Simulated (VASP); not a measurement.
Level of theory: PBE GGA with D3 dispersion (zero damping), VASP's PBE PAW potentials (set 64) (plane waves; VASP 6.6.1).

Input for VASP

POSCAR:
```
Ba
1
   -2.4888659443     2.4888659443     2.4888659443
    2.4888659443    -2.4888659443     2.4888659443
    2.4888659443     2.4888659443    -2.4888659443
Ba
1
Direct
  0.0000000000   0.0000000000   0.0000000000
```

### INCAR
```
SYSTEM = Ba
PREC = Accurate
ENCUT = 520
EDIFF = 1E-7
NELM = 100
ALGO = Normal
LREAL = .FALSE.
LASPH = .TRUE.
ISMEAR = 0
SIGMA = 0.05
GGA = PE
IVDW = 11
LMAXMIX = 4
LWAVE = .FALSE.
LCHARG = .FALSE.
LORBIT = 11
ICHARG = 11
```

File KPOINTS:
```
k-points along high-symmetry lines
15
Line-mode
Reciprocal
  0.000000   0.000000   0.000000 ! GAMMA
  0.500000  -0.500000   0.500000 ! H

  0.500000  -0.500000   0.500000 ! H
  0.000000  -0.000000   0.500000 ! N

  0.000000  -0.000000   0.500000 ! N
  0.000000   0.000000   0.000000 ! GAMMA

  0.000000   0.000000   0.000000 ! GAMMA
  0.250000   0.250000   0.250000 ! P

  0.250000   0.250000   0.250000 ! P
  0.500000  -0.500000   0.500000 ! H

  0.250000   0.250000   0.250000 ! P
  0.000000  -0.000000   0.500000 ! N
```

POTCAR, in this order: Ba_sv (PBE.64 set). Program: vasp_std. Read from the step before: CHGCAR.

The resulting files:

### OSZICAR
```
       N       E                     dE             d eps       ncg     rms          rms(c)
DAV:   1     0.589284149479E+02    0.58928E+02   -0.43437E+03  1620   0.915E+02
DAV:   2    -0.368687027652E-01   -0.58965E+02   -0.57688E+02  1980   0.150E+02
DAV:   3    -0.226416750487E+01   -0.22273E+01   -0.22158E+01  2058   0.352E+01
DAV:   4    -0.231427052706E+01   -0.50103E-01   -0.50067E-01  2512   0.434E+00
DAV:   5    -0.231497284497E+01   -0.70232E-03   -0.70164E-03  2334   0.322E-01
DAV:   6    -0.231497471136E+01   -0.18664E-05   -0.18662E-05  2434   0.166E-02
DAV:   7    -0.231497473147E+01   -0.20114E-07   -0.19919E-07  2352   0.102E-03
   1 F= -.24340104E+01 E0= -.24336872E+01  d E =-.646365E-03
```

**OUTCAR**
```
 val. band max:        1.7293493388   @ k =   0.1607   0.1607   0.3393

 cond. band min:       1.8066607540   @ k =   0.3214   0.0357   0.3214



 k-point     1 :       0.0000    0.0000    0.0000
  band No.  band energies     occupation
      1     -27.1312      2.00000
      2     -12.0681      2.00000
      3     -12.0681      2.00000
      4     -12.0681      2.00000
      5      -1.0439      2.00000
      6       3.5712      0.00000
      7       3.5712      0.00000
      8       3.5712      0.00000
      9       5.0029      0.00000

 k-point     2 :       0.0357   -0.0357    0.0357
  band No.  band energies     occupation
      1     -27.1301      2.00000
      2     -12.0775      2.00000
      3     -12.0722      2.00000
      4     -12.0722      2.00000
      5      -0.9943      2.00000
      6       3.5546      0.00000
      7       3.5546      0.00000
      8       3.5957      0.00000
      9       4.8965      0.00000

 k-point     3 :       0.0714   -0.0714    0.0714
  band No.  band energies     occupation
      1     -27.1266      2.00000
      2     -12.1041      2.00000
      3     -12.0843      2.00000
      4     -12.0843      2.00000
      5      -0.8483      2.00000
      6       3.5129      0.00000
      7       3.5129      0.00000
      8       3.6689      0.00000
      9       4.5710      0.00000

 k-point     4 :       0.1071   -0.1071    0.1071
  band No.  band energies     occupation
      1     -27.1211      2.00000
      2     -12.1444      2.00000
      3     -12.1038      2.00000
      4     -12.1038      2.00000
      5      -0.6145      2.00000
      6       3.4658      0.00000
      7       3.4658      0.00000
      8       3.7900      0.00000
      9       4.1586      0.00000

 k-point     5 :       0.1429   -0.1429    0.1429
  band No.  band energies     occupation
      1     -27.1139      2.00000
      2     -12.1930      2.00000
      3     -12.1300      2.00000
      4     -12.1300      2.00000
...
```

The density is held fixed in this step, so its total energy and stress have no physical meaning. Unless said otherwise, spin-orbit coupling is left out, though it shifts the bands of the heavy elements here.

The compound is Ba in the bcc structure. It was relaxed first. It is a metal: band 6 crosses the Fermi level along the path, so the "val. band max" and "cond. band min" in OUTCAR are only sampled levels on either side of the Fermi level, and their distance is no band gap.
